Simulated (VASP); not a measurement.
Computed with PBEsol GGA, VASP's PBE PAW potentials (set 64) (plane waves; VASP).

Input for VASP

POSCAR:
```
CdS
1
    2.0629527340    -3.5731387789     0.0000000000
    2.0629527340     3.5731387789    -0.0000000000
   -0.0000000000    -0.0000000000     6.7034207650
Cd S
2 2
Direct
  0.6666670000   0.3333330000   0.5000177328
  0.3333330000   0.6666670000   0.0000177328
  0.6666670000   0.3333330000   0.8732528280
  0.3333330000   0.6666670000   0.3769822672
```

KPOINTS:
```
Automatic
0
Gamma
6 6 4
0 0 0
```

**INCAR**
```
SYSTEM=CdS
PREC=Accurate; ENCUT=480; LREAL=F
LASPH=T
EDIFF=1E-7; NELM=100; ALGO=Normal
LMAXMIX=4
ISMEAR=0; SIGMA=0.05
GGA=PS
ISIF=2
LWAVE=F; LCHARG=F
```

POTCAR, in this order: Cd S (PBE.64 set). Program: vasp_std.

The run wrote:

File OSZICAR:
```
       N       E                     dE             d eps       ncg     rms          rms(c)
DAV:   1     0.238789767950E+03    0.23879E+03   -0.17102E+04  1056   0.142E+03
DAV:   2    -0.754947388279E+00   -0.23954E+03   -0.23445E+03  1152   0.352E+02
DAV:   3    -0.144625923689E+02   -0.13708E+02   -0.13657E+02  1284   0.833E+01
DAV:   4    -0.146216819586E+02   -0.15909E+00   -0.15901E+00  1214   0.899E+00
DAV:   5    -0.146242470255E+02   -0.25651E-02   -0.25650E-02  1290   0.112E+00    0.116E+01
DAV:   6    -0.136561348320E+02    0.96811E+00   -0.24158E+00  1378   0.178E+01    0.896E+00
DAV:   7    -0.136378050122E+02    0.18330E-01   -0.81192E-01  1260   0.541E+00    0.378E+00
DAV:   8    -0.136293488828E+02    0.84561E-02   -0.13600E-01  1270   0.405E+00    0.563E-01
DAV:   9    -0.136273527947E+02    0.19961E-02   -0.23835E-02  1316   0.209E+00    0.166E-01
DAV:  10    -0.136272635518E+02    0.89243E-04   -0.16204E-03  1286   0.473E-01    0.886E-02
DAV:  11    -0.136272847859E+02   -0.21234E-04   -0.11308E-04  1236   0.755E-02    0.860E-02
DAV:  12    -0.136273095791E+02   -0.24793E-04   -0.37203E-05  1272   0.309E-02    0.494E-02
DAV:  13    -0.136273552620E+02   -0.45683E-04   -0.52662E-05  1092   0.430E-02    0.457E-02
DAV:  14    -0.136273532775E+02    0.19845E-05   -0.39582E-06  1308   0.165E-02    0.304E-02
DAV:  15    -0.136273509049E+02    0.23726E-05   -0.55003E-06  1176   0.135E-02    0.978E-03
DAV:  16    -0.136273509821E+02   -0.77172E-07   -0.72425E-07  1156   0.796E-03
   1 F= -.13627351E+02 E0= -.13627351E+02  d E =-.171832E-12
```

**OUTCAR**
```
------------------------ aborting loop because EDIFF is reached ----------------------------------------
  FORCE on cell =-STRESS in cart. coord.  units (eV):
  Direction    XX          YY          ZZ          XY          YZ          ZX
  --------------------------------------------------------------------------------------
  Total        0.1319209      0.1319209      0.4605640      0.0000000     -0.0000000      0.0000000
  in kB        2.1387423      2.1387421      7.4668072      0.0000000     -0.0000000      0.0000000
  external PRESSURE =       3.9147639 kB  Pullay stress =       0.0000000 kB
  volume of cell :       98.82
      direct lattice vectors                 reciprocal lattice vectors
     2.062952734 -3.573138779  0.000000000     0.242371040 -0.139932992  0.000000000
     2.062952734  3.573138779  0.000000000     0.242371040  0.139932992  0.000000000
     0.000000000  0.000000000  6.703420765     0.000000000  0.000000000  0.149177567
 POSITION                                       TOTAL-FORCE (eV/Angst)
 -----------------------------------------------------------------------------------
      2.06295     -1.19105      3.35183         0.000000      0.000000     -0.097194
      2.06295      1.19105      0.00012         0.000000      0.000000     -0.024462
      2.06295     -1.19105      5.85378         0.000000      0.000000      0.192696
      2.06295      1.19105      2.52707        -0.000000     -0.000000     -0.071039
 -----------------------------------------------------------------------------------
    total drift:                               -0.000000      0.000009      0.000117
  FREE ENERGIE OF THE ION-ELECTRON SYSTEM (eV)
  ---------------------------------------------------
  free  energy   TOTEN  =       -13.6273509821 eV

  energy  without entropy=      -13.6273509821  energy(sigma->0) =      -13.62735098
```
(Selected blocks of OUTCAR.)

### OUTCAR
```
 val. band max:        1.2471239349   @ k =   0.0000   0.0000   0.0000

 cond. band min:       2.3421300411   @ k =   0.0000   0.0000   0.0000


 Fermi energy:         1.4792136709

 k-point     1 :       0.0000    0.0000    0.0000
  band No.  band energies     occupation
      1     -11.1676      2.00000
      2     -10.7142      2.00000
      3      -6.4879      2.00000
      4      -6.4667      2.00000
      5      -6.4666      2.00000
      6      -6.3759      2.00000
      7      -6.3759      2.00000
      8      -6.0414      2.00000
      9      -6.0414      2.00000
     10      -5.9453      2.00000
     11      -5.9453      2.00000
     12      -5.5987      2.00000
     13      -3.2653      2.00000
     14       0.4547      2.00000
     15       0.4547      2.00000
     16       1.1990      2.00000
     17       1.2471      2.00000
     18       1.2471      2.00000
     19       2.3421      0.00000
     20       3.9363      0.00000
     21       7.6187      0.00000
     22       7.6187      0.00000

 k-point     2 :       0.1667    0.0000    0.0000
  band No.  band energies     occupation
      1     -11.0693      2.00000
      2     -10.6726      2.00000
      3      -6.4533      2.00000
      4      -6.4289      2.00000
      5      -6.3987      2.00000
      6      -6.3289      2.00000
      7      -6.3206      2.00000
      8      -6.0633      2.00000
      9      -6.0390      2.00000
     10      -5.9844      2.00000
     11      -5.9366      2.00000
     12      -5.5323      2.00000
     13      -3.0748      2.00000
     14      -0.5463      2.00000
     15       0.0066      2.00000
     16       0.1281      2.00000
     17       0.9881      2.00000
     18       1.0558      2.00000
     19       3.5195      0.00000
     20       4.8223      0.00000
     21       6.8869      0.00000
     22       7.9660      0.00000

 k-point     3 :       0.3333    0.0000    0.0000
  band No.  band energies     occupation
      1     -10.8562      2.00000
...
```

The compound is CdS in the wurtzite structure. This cell was strained or had an atom moved on purpose.
